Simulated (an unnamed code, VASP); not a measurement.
# Cd (linear Cd chain): VASP beside the unnamed code

One calculation is typed for both programs; each brings its own data sets. How far apart do they land? The structure shown is the end of the unnamed-code relaxation below.

Main program and level: unnamed code; plane waves, with VASP 6.6.1 beside it; PBEsol.

**1. Set-up**

The cell holds 1 atom: 1 Cd. Its edges and angles: a = 7.500 Å, b = 7.500 Å, c = 2.841 Å, α = 90.0°, β = 90.0°, γ = 90.0°. Vacuum lies along a and b. The structure's axis is c.

As a file:

```cif
data_structure
_symmetry_space_group_name_H-M 'P 1'
_symmetry_Int_Tables_number 1
_cell_length_a 7.5000
_cell_length_b 7.5000
_cell_length_c 2.8407
_cell_angle_alpha 90.000
_cell_angle_beta 90.000
_cell_angle_gamma 90.000
_cell_volume 159.79
loop_
_atom_site_label
_atom_site_type_symbol
_atom_site_fract_x
_atom_site_fract_y
_atom_site_fract_z
_atom_site_occupancy
Cd1 Cd 0.50000 0.50000 0.00000 1
```

**2. The unnamed code: relaxation, PBEsol**

The unnamed code runs on its default PAW (the set named soft_2) files.

This run makes the geometry at which the two programs are then compared.

Input file input.yaml:

```yaml
crystal:
  lattice:
    - [7.5, 0.0, 0.0]
    - [0.0, 7.5, 0.0]
    - [0.0, 0.0, 2.6784]
  atoms:
    - { symbol: Cd, position: [0.5, 0.5, 0.0], spin: 0.5 }
magnetization:
  spin_polarized: true
kpoints:
  mp_grid: { grid: [1, 1, 30] }
scf:
  occupations: { method: fermi_dirac, width: 0.05 }
hamiltonian:
  xc: pbesol
relax:
  cell: { fix: [a, b, alpha, beta, gamma] }
  max_steps: 60
```

Started as:

```sh
dft run input.yaml --threads 4 --pin off --max-ram 8192MiB --backend cpu --events-out ev --progress --plain --runs-dir out
```

Numbers of over 12 decimals in the logs are rounded to 6 here.

Output:

```text
Engine: dft, aarch64-unknown-linux-gnu
Pseudopotentials: kind: paw
Pseudopotential: Cd, paw, valence charge 20, recommended cutoff 420 eV (normal), Cd.paw
Functional definition: PBEsol
  exchange = pbesol_x
  correlation = pbesol_c
Crystal: 1 atoms, lattice volume = 150.660 Å³
Basis set: ecut = 420 eV, 3009 PW (Γ), exchange–correlation on 108×108×36 points (8 copies of the dense FFT grid, shifted against one another)
Bands: 15, of which v1, the nominal top of the filled ones, is band 10 counted from 1 (9 counted from 0)
Symmetry: 16 space group operations
Space group: P4/mmm (ITA 123), of the structure as read, at distance tolerance 5.3e-5 Å
Magnetic group: BNS 123.339 (UNI 999), of the structure as read, at distance tolerance 5.3e-5 Å
k-points: 16 of 30
Non-local potential: Cd, projectors of the file, l = 0: 3, l = 1: 2, l = 2: 2, l = 3: 1
PAW form: soft (Blöchl's): semilocal exchange-correlation on the pseudo side does not see the compensation charge
PAW frozen core: Cd, regenerated for the run's functional, and the local potential with it (the file was generated under x = pbe(κ = 0.804, μ = 0.219515), c = pbe(β = 0.066725))
PAW one-centre angular grid: Cd, 590 points (default); XC on 64 Gauss nodes
Initial density: superposition of atomic densities (neutral atoms: chi_scale 0, normalization atom)
Starting moments: Σ|m| = 0.5 μB on 1 of 1 site
Initial wavefunctions: pseudopotential atomic-orbital guess
Functional: x = pbesol(κ = 0.804, μ = 0.123457), c = pbesol(β = 0.046)
iter 1 solved again at ethr=1.02e-3 eV; its pass at ethr=3.10e-3 eV (dr2=2.05e-1 eV) is discarded
SCF iter   1: F=—  HF=-8183.068666 eV  |F-HF|=—  |Δ(HF+E_count)|=         —  Δρ=1.58e-2 (↑1.58e-2 ↓1.07e-2)  dr2=2.12e-1  dr2_m=2.11e-1  M=0.015 μB ∫|m|=0.023 μB  β_m=0.30  ethr=1.02e-3  ⟨swp⟩=1.0  Hψ=3229  notcnv=0
preconditioner: auto → Resta (q_TF=auto, 1.949 Å⁻¹)  ε∞=1.8  [insulator: Δε(μ)=0.184 eV  Ē_g=11.858 eV  σ=0.050 eV  W_gap=0.65  n_scr=20 (ndim 8)  ℏωp=10.5 eV  f_vac=0.711  D(μ)=0.38/eV (n_scr^D=0)  ε∞_Penn≈1.8  vacuum switching on, ρ_ref=1.0e-2 e/Å³]
spin=Collinear: Resta preconditioning applied to the charge; magnetization (m = ρ↑ − ρ↓) channel mixes plain (no charge-response kernel on spin).
SCF iter   2: F=—  HF=-8183.053266 eV  |F-HF|=—  |Δ(HF+E_count)|=   1.54e-2  Δρ=1.04e-2 (↑1.04e-2 ↓8.36e-3)  dr2=8.92e-2  dr2_m=1.07e-1  M=0.017 μB ∫|m|=0.020 μB  β_m=0.30  ethr=1.02e-3  ⟨swp⟩=1.4  Hψ=494  notcnv=0
SCF iter   3: F=—  HF=-8183.043508 eV  |F-HF|=—  |Δ(HF+E_count)|=   9.76e-3  Δρ=6.98e-3 (↑5.68e-3 ↓6.98e-3)  dr2=3.49e-3  dr2_m=5.46e-2  M=0.022 μB ∫|m|=0.023 μB  β_m=0.30  ethr=4.46e-4  ⟨swp⟩=2.5  Hψ=918  notcnv=0  defer=5
SCF iter   4: F=—  HF=-8183.047998 eV  |F-HF|=—  |Δ(HF+E_count)|=   4.49e-3  Δρ=4.55e-3 (↑4.55e-3 ↓4.46e-3)  dr2=5.53e-4  dr2_m=2.79e-2  M=0.018 μB ∫|m|=0.019 μB  β_m=0.30  ethr=1.74e-5  ⟨swp⟩=2.3  Hψ=1011  notcnv=0  defer=10
SCF iter   5: F=—  HF=-8183.050731 eV  |F-HF|=—  |Δ(HF+E_count)|=   2.73e-3  Δρ=3.27e-3 (↑3.17e-3 ↓3.27e-3)  dr2=1.46e-4  dr2_m=1.43e-2  M=0.015 μB ∫|m|=0.015 μB  β_m=0.30  ethr=2.77e-6  ⟨swp⟩=2.0  Hψ=621  notcnv=0  defer=10
SCF iter   6: F=—  HF=-8183.052000 eV  |F-HF|=—  |Δ(HF+E_count)|=   1.27e-3  Δρ=2.30e-3 (↑2.30e-3 ↓2.30e-3)  dr2=4.36e-6  dr2_m=7.32e-3  M=0.012 μB ∫|m|=0.013 μB  β_m=0.30  ethr=7.29e-7  ⟨swp⟩=2.4  Hψ=691  notcnv=0  defer=10
SCF iter   7: F=—  HF=-8183.052664 eV  |F-HF|=—  |Δ(HF+E_count)|=   6.65e-4  Δρ=1.65e-3 (↑1.65e-3 ↓1.65e-3)  dr2=1.50e-6  dr2_m=3.75e-3  M=0.010 μB ∫|m|=0.011 μB  β_m=0.30  ethr=2.18e-8  ⟨swp⟩=2.0  Hψ=760  notcnv=0  defer=10
Mixer restart at iter 7: flushing history
spin-set hold released at iteration 7 (site moments contracting): the magnetisation degrees of freedom join the quasi-Newton model from the next iteration; the mixer history was flushed
SCF iter   8: F=—  HF=-8183.053000 eV  |F-HF|=—  |Δ(HF+E_count)|=   3.35e-4  Δρ=1.18e-3 (↑1.18e-3 ↓1.18e-3)  dr2=8.06e-7  dr2_m=1.92e-3  M=0.009 μB ∫|m|=0.009 μB  β_m=0.65  ethr=7.49e-9  ⟨swp⟩=2.0  Hψ=765  notcnv=0  defer=10
SCF iter   9: F=—  HF=-8183.053358 eV  |F-HF|=—  |Δ(HF+E_count)|=   3.59e-4  Δρ=1.77e-5 (↑1.68e-5 ↓1.77e-5)  dr2=1.74e-8  dr2_m=4.06e-7  M=0.004 μB ∫|m|=0.004 μB  β_m=0.82  ethr=4.03e-9  ⟨swp⟩=3.0  Hψ=987  notcnv=0  defer=10
SCF iter  10: F=—  HF=-8183.053356 eV  |F-HF|=—  |Δ(HF+E_count)|=   2.51e-6  Δρ=1.09e-5 (↑1.09e-5 ↓1.09e-5)  dr2=7.25e-9  dr2_m=1.62e-7  M=0.002 μB ∫|m|=0.003 μB  β_m=0.91  ethr=8.69e-11  ⟨swp⟩=4.4  Hψ=1478  notcnv=0
SCF iter  11: F=—  HF=-8183.053357 eV  |F-HF|=—  |Δ(HF+E_count)|=   1.51e-6  Δρ=7.53e-6 (↑5.82e-6 ↓7.53e-6)  dr2=6.83e-8  dr2_m=4.22e-8  M=0.001 μB ∫|m|=0.001 μB  β_m=0.88  ethr=3.63e-11  ⟨swp⟩=4.1  Hψ=1460  notcnv=0
[...]
SCF iter   7: F=-8183.095072 eV  HF=-8183.095072 eV  |F-HF|=2.73e-12  |Δ(HF+E_count)|=  2.21e-10  Δρ=2.42e-8 (↑2.42e-8 ↓2.25e-8)  dr2=1.61e-13  dr2_m=7.51e-13  M=-0.000 μB ∫|m|=0.000 μB  ethr=1.00e-12  ⟨swp⟩=1.0  Hψ=1287  notcnv=0
the starting moments were not kept: the SCF closed with an absolute magnetisation of 1.0e-6 μB, where they sum to 0.5 μB in size (1 site). That is at most 0.1 of that sum. Measured as dr2_m measures the in/out step, that magnetisation stands 1.6e-13 eV from none, at or under the dr2_threshold of 1.0e-7 eV: it is no larger than a step whose dr2_m would equal this threshold.
SCF 3 converged in 7 iterations: F = -8183.095072 eV  dr2 = 1.61e-13
relax step   3: F+E_penalty+E_count = -8183.09507196 eV  Δ(F+E_penalty+E_count) = -9.604e-3 eV  max|allowed force component| = 0.000e0 eV/Å  Δτ_max = 0.0000 Å  P = -0.030 GPa  Ω = 158.535 Å³  energy of the carried Pulay correction = -2.947e-4 eV  fix = [a, b, alpha, beta, gamma]  reactions: a -0.133, b -0.133 GPa  (7 SCF iters, dr2 threshold 1.00e-7 eV, accepted)
[...]
relax step   4: F+E_penalty+E_count = -8183.09575461 eV  Δ(F+E_penalty+E_count) = -6.826e-4 eV  max|allowed force component| = 0.000e0 eV/Å  Δτ_max = 0.0000 Å  P = -0.085 GPa  Ω = 159.788 Å³  energy of the carried Pulay correction = -3.405e-4 eV  fix = [a, b, alpha, beta, gamma]  reactions: a -0.134, b -0.134 GPa  (6 SCF iters, dr2 threshold 7.84e-8 eV, accepted)
[...]
relax step   5: F+E_penalty+E_count = -8183.09603430 eV  Δ(F+E_penalty+E_count) = -2.797e-4 eV  max|allowed force component| = 0.000e0 eV/Å  Δτ_max = 0.0000 Å  P = -0.086 GPa  Ω = 159.788 Å³  fix = [a, b, alpha, beta, gamma]  reactions: a -0.135, b -0.135 GPa  stress off target by 1.22e-2 GPa on what of the cell is left free  SCF on the basis re-selected at this cell (its energy is not comparable with the rows above)  (5 SCF iters)
basis re-selected at this cell: Δ(F+E_penalty+E_count) = -2.797e-4 eV, ΔP = -0.001 GPa vs the last step (what re-selecting the basis moved, of the pressure what is left beyond the Pulay correction that the steps carried, after the strain that the cell walked since its last selection, with what the two solves' SCF thresholds leave and, on support functions, any second-order correction that the steps lacked; it is no measure of the basis error at this ecutwfc). The dense FFT grid was sized anew with the basis: this SCF ran on 54×54×20 points, the steps before it on 54×54×18, so part of this shift can come from that change (see relax.cell in the input reference). [rest of the remark cut]
SCF converged after 5 iterations
Magnetization: -0.0000 μB (10.0000 up, 10.0000 down)
Absolute magnetization: 0.0000 μB (∫|ρ↑−ρ↓|, with the PAW one-centre terms)
Spin contamination: 0.0000 ħ² per cell (⟨S²⟩ above its minimum at these occupations)
Per-site moments (μB) at R_I (Å): [(-6.329803791421479e-10, 1.171781)]
Free energy (F): -8183.096034 eV
Harris-Foulkes:  -8183.096034 eV  (|F-HF|=9.91e-11)
Internal energy: -8183.093623 eV  (E = F + TS)
E sigma→0 (E₀):  -8183.094829 eV
Entropy (-TS):   -0.002411 eV (-2.411 meV/atom)
Fermi energy:    -0.026895 eV
--- Per-component energies (eV) ---
  E_band       = -694.498692
  E_kinetic    = 505.131208
  E_local      = -6748.331743  (includes V_loc(G=0)·N_el)
  E_nonlocal   = 34.894612
  E_hartree    = 3136.119992
  E_xc         = -174.238164
  E_vxc        = -219.296084  (∫ρ·V_xc dr)
  E_paw        = -4013.211521  (= ΣΔE_a)
  E_vpaw       = -539.136607  (= ΣTr[D̂ρ^β])
  E_aug_tail   = 0.000012  (compensation charges beyond the density's cutoff)
  E_ewald      = -923.799978
  E_core_change = 0.341960  (= ΣΔE_core)
  E_smearing   = -0.002411  (= −TS)
  E_closure    = 0.000000  (closes the sum)
  Σ components = -8183.096034   (vs F -8183.096034, Δ=0.00e0)
--- Forces (eV/Å), atoms counted from 1 ---
  atom   1  Cd     0.00000000     0.00000000     0.00000000
  max |Σ_I F_I| component: 3.79e-28 eV/Å
--- Stress (GPa, compression-positive) ---
       -0.135377       0.000000       0.000000
        0.000000      -0.135377       0.000000
        0.000000       0.000000       0.012192
  P = ⅓ Tr σ = -0.0862 GPa (-0.862 kbar)
--- Relaxed structure (4 steps of the walk, 4 accepted, 1 SCFs on fresh bases) ---
  F+E_penalty+E_count = -8183.09603430 eV   max|allowed force component| = 0.000e0 eV/Å   (the final SCF, on the basis selected at the relaxed cell)
  cell:  # Å, volume = 159.7883 Å³
    - [7.5, 0.0, 0.0]
    - [0.0, 7.5, 0.0]
    - [0.0, 0.0, 2.840681]
  atoms:
    - { symbol: Cd, position: [0.5, 0.5, 0.0] }
```

The job ended after 6 s (4 threads of Arm Neoverse V2, shared host).

**3. VASP: single point, PBEsol**

The same cell, functional, mesh and smearing now go to VASP, with its own data sets.

Lines of VASP's logs that name or quote its potential files are left out.

Input file INCAR:

```
ALGO = Normal ; EDIFF = 1E-6
ENCUT = 520 ; GGA = PS
ISIF = 2 ; ISMEAR = -1
ISPIN = 2 ; LASPH = T
LCHARG = T ; LELF = T
LORBIT = 11 ; LREAL = F
LVHAR = T ; LWAVE = F
MAGMOM = 0.5 ; NBANDS = 16
NELM = 150 ; PREC = Accurate
SIGMA = 0.05
```

Input file POSCAR:

```
Cd
1.0
    7.5000000000      0.0000000000      0.0000000000
    0.0000000000      7.5000000000      0.0000000000
    0.0000000000      0.0000000000      2.8406813543
Cd
1
Direct
    0.5000000000      0.5000000000      0.0000000000
```

Input file KPOINTS:

```
k-points
0
Gamma
  1 1 30
```

Potentials, in the order of the species: Cd (PBE family, release 64).

Started as:

```sh
mpirun -np 1 vasp_std > vasp.out
```

Output:

```text
[banner, memory and clock lines left out]
POSCAR found type information on POSCAR Cd
 POSCAR found :  1 types and       1 ions
|                                                                             |
|                                                                             |
|     You enforced a specific xc type in the INCAR file but a different       |
|     [... a line on the potential file left out ...]
|     I HOPE YOU KNOW WHAT YOU ARE DOING!                                     |
|                                                                             |

 LDA part: xc-table for (Slater+PW92), standard interpolation
 POSCAR, INCAR and KPOINTS ok, starting setup
 FFT: planning ... GRIDC
 FFT: planning ... GRID_SOFT
 FFT: planning ... GRID
 WAVECAR not read
 entering main loop
N       E                     dE             d eps       ncg     rms          rms(c)
DAV:   1     0.688593136189E+02    0.68859E+02   -0.40457E+03  1024   0.509E+02
DAV:   2     0.182467432387E+01   -0.67035E+02   -0.64297E+02  1272   0.153E+02
DAV:   3    -0.248685173000E+00   -0.20734E+01   -0.20721E+01  1264   0.316E+01
DAV:   4    -0.253367087597E+00   -0.46819E-02   -0.46819E-02  1264   0.164E+00
DAV:   5    -0.253405008329E+00   -0.37921E-04   -0.37920E-04  1336   0.111E-01    0.283E+00
DAV:   6    -0.154820733285E+00    0.98584E-01   -0.98830E-02  1040   0.195E+00    0.122E+00
DAV:   7    -0.220120934135E+00   -0.65300E-01   -0.21692E-02  1040   0.815E-01    0.661E-01
DAV:   8    -0.245177066246E+00   -0.25056E-01   -0.11772E-02  1048   0.498E-01    0.341E-01
DAV:   9    -0.241767222613E+00    0.34098E-02   -0.28389E-03  1056   0.217E-01    0.981E-02
DAV:  10    -0.244768107505E+00   -0.30009E-02   -0.13329E-03  1056   0.138E-01    0.460E-02
DAV:  11    -0.245023361454E+00   -0.25525E-03   -0.32393E-04  1040   0.687E-02    0.205E-02
DAV:  12    -0.245142058786E+00   -0.11870E-03   -0.92263E-05  1040   0.430E-02    0.112E-02
DAV:  13    -0.245265285316E+00   -0.12323E-03   -0.51312E-05  1056   0.213E-02    0.710E-03
DAV:  14    -0.245319968117E+00   -0.54683E-04   -0.37946E-05  1024   0.230E-02    0.348E-03
DAV:  15    -0.245340982659E+00   -0.21015E-04   -0.12715E-05  1040   0.126E-02    0.220E-03
DAV:  16    -0.245339760864E+00    0.12218E-05   -0.58731E-06  1040   0.829E-03    0.912E-04
DAV:  17    -0.245340350756E+00   -0.58989E-06   -0.10261E-06  1040   0.385E-03
   1 F= -.24534035E+00 E0= -.24413747E+00  d E =-.240576E-02  mag=     0.0000
```

From OUTCAR (step 3):

```text
 ion  position               nearest neighbor table
   1  0.500  0.500  0.000-

The overall configuration has the point symmetry D_4h.

----------------------------------------------------------------------------------------

  volume of cell :     159.7883

  direct lattice vectors                    reciprocal lattice vectors
     7.500000000  0.000000000  0.000000000     0.133333333  0.000000000  0.000000000
     0.000000000  7.500000000  0.000000000     0.000000000  0.133333333  0.000000000
     0.000000000  0.000000000  2.840681354     0.000000000  0.000000000  0.352028220

 Following reciprocal coordinates:
            Coordinates               Weight
  0.000000  0.000000  0.000000      1.000000
  0.000000  0.000000  0.033333      2.000000
  0.000000  0.000000  0.066667      2.000000
  0.000000  0.000000  0.100000      2.000000
  0.000000  0.000000  0.133333      2.000000
  0.000000  0.000000  0.166667      2.000000
  0.000000  0.000000  0.200000      2.000000
  0.000000  0.000000  0.233333      2.000000
  0.000000  0.000000  0.266667      2.000000
  0.000000  0.000000  0.300000      2.000000
  0.000000  0.000000  0.333333      2.000000
  0.000000  0.000000  0.366667      2.000000
  0.000000  0.000000  0.400000      2.000000
  0.000000  0.000000  0.433333      2.000000
  0.000000  0.000000  0.466667      2.000000
  0.000000  0.000000  0.500000      1.000000
   k-points           NKPTS =     16   k-points in BZ     NKDIM =     16   number of bands    NBANDS=     16
   number of dos      NEDOS =    301   number of ions     NIONS =      1
   total plane-waves  NPLWV =  75264
[...]
13       3.7444      0.00000
     14       4.3135      0.00000
     15       7.7458      0.00000
     16       7.7458      0.00000

 k-point     5 :       0.0000    0.0000    0.1333
  band No.  band energies     occupation
      1     -11.4969      1.00000
      2     -11.0277      1.00000
      3     -11.0275      1.00000
      4     -10.6721      1.00000
      5     -10.6721      1.00000
      6      -6.3379      1.00000
      7      -0.9925      0.00000
      8      -0.9925      0.00000
      9       0.6706      0.00000
     10       1.9258      0.00000
     11       3.8270      0.00000
     12       3.8945      0.00000
     13       3.8945      0.00000
     14       4.4537      0.00000
     15       7.9032      0.00000
     16       7.9032      0.00000

 k-point     6 :       0.0000    0.0000    0.1667
  band No.  band energies     occupation
      1     -11.3702      1.00000
      2     -11.0182      1.00000
      3     -11.0180      1.00000
      4     -10.7386      1.00000
      5     -10.7386      1.00000
      6      -6.1613      1.00000
      7      -0.7681      0.00000
      8      -0.7681      0.00000
      9       0.8519      0.00000
     10       2.1078      0.00000
     11       4.0033      0.00000
     12       4.0868      0.00000
     13       4.0868      0.00000
     14       4.6335      0.00000
     15       7.8217      0.00000
     16       8.1022      0.00000

 k-point     7 :       0.0000    0.0000    0.2000
  band No.  band energies     occupation
      1     -11.2271      1.00000
      2     -11.0075      1.00000
      3     -11.0073      1.00000
      4     -10.8121      1.00000
      5     -10.8121      1.00000
      6      -5.9397      1.00000
      7      -0.4996      0.00000
      8      -0.4996      0.00000
      9       1.0736      0.00000
     10       2.3304      0.00000
     11       4.2190      0.00000
     12       4.3206      0.00000
     13       4.3206      0.00000
     14       4.8515      0.00000
     15       6.7714      0.00000
     16       8.3377      0.00000

------------------------ aborting loop because EDIFF is reached ----------------------------------------

  FORCE on cell =-STRESS in cart. coord.  units (eV):
  Direction    XX          YY          ZZ          XY          YZ          ZX
  --------------------------------------------------------------------------------------
  augment    32.45441    32.45441    32.92009    -0.00000     0.00000     0.00000
  -------------------------------------------------------------------------------------
  Total       -0.1368071     -0.1368071      0.0608568     -0.0000000      0.0000000      0.0000000
  in kB       -1.3717476     -1.3717476      0.6102038     -0.0000000      0.0000000      0.0000000
  external PRESSURE =      -0.7110971 kB  Pullay stress =       0.0000000 kB

 VOLUME and BASIS-vectors are now :
 -----------------------------------------------------------------------------
  energy-cutoff  :      520.00
  volume of cell :      159.79
      direct lattice vectors                 reciprocal lattice vectors
     7.500000000  0.000000000  0.000000000     0.133333333  0.000000000  0.000000000
     0.000000000  7.500000000  0.000000000     0.000000000  0.133333333  0.000000000
     0.000000000  0.000000000  2.840681354     0.000000000  0.000000000  0.352028220

 POSITION                                       TOTAL-FORCE (eV/Angst)
 -----------------------------------------------------------------------------------
      3.75000      3.75000      0.00000         0.000000      0.000000      0.000000
 -----------------------------------------------------------------------------------
    total drift:                                0.000000      0.000000      0.000000

  FREE ENERGIE OF THE ION-ELECTRON SYSTEM (eV)
  ---------------------------------------------------
  free  energy   TOTEN  =        -0.2453403508 eV

  energy  without entropy=       -0.2429345906  energy(sigma->0) =       -0.24413747

 total charge
# of ion       s       p       d       tot
------------------------------------------
    1        0.673   0.150   9.491  10.314

 magnetization (x)
# of ion       s       p       d       tot
------------------------------------------
    1       -0.000   0.000  -0.000  -0.000

[... 9 further parts left out ...]
```

**4. Side by side**

Known differences besides the potentials themselves: the data sets hold 20 valence electrons in the unnamed code (on its default PAW (the set named soft_2) files) and 12 in VASP; the cutoff is 420 eV in the unnamed code and 520 eV in VASP; the unnamed code makes its cores anew for this functional, VASP keeps those of its PBE data sets; the unnamed code's pressure holds a Pulay correction, VASP's none. Total energies have different zeros and are not compared.

Both answers:

| quantity | unnamed code | VASP | difference |
| --- | --- | --- | --- |
| pressure (GPa) | -0.09 | -0.07 | -0.02 |

**5. Results**

* difference in pressure (single point, PBEsol): -0.015 GPa

In words: The difference in pressure is -0.015 GPa (single point, PBEsol), within the 1 GPa picked in this series as the mark of a large difference. The data sets hold unlike numbers of valence electrons (20 in the unnamed code and 12 in VASP), so part of the differences may come from the potentials. 1 further pair of this series is not shown here. How closely two codes agree says nothing of how well the functional describes the real material.

[Lines on the potential files, build, host, timing and source positions are cut from VASP's logs without a mark.]

[Logs are printed without paths, hosts, clocks, repeated set-up lines and the standing remarks that a program may print on its own settings, such as how far it seeks lower states.]

[Hosts, paths, dates, database ids (printed as entryN), source tags and the programs' standing remarks are cut or masked in the printed files.]

[VASP runs that did not converge can be left out without a line of their own.]
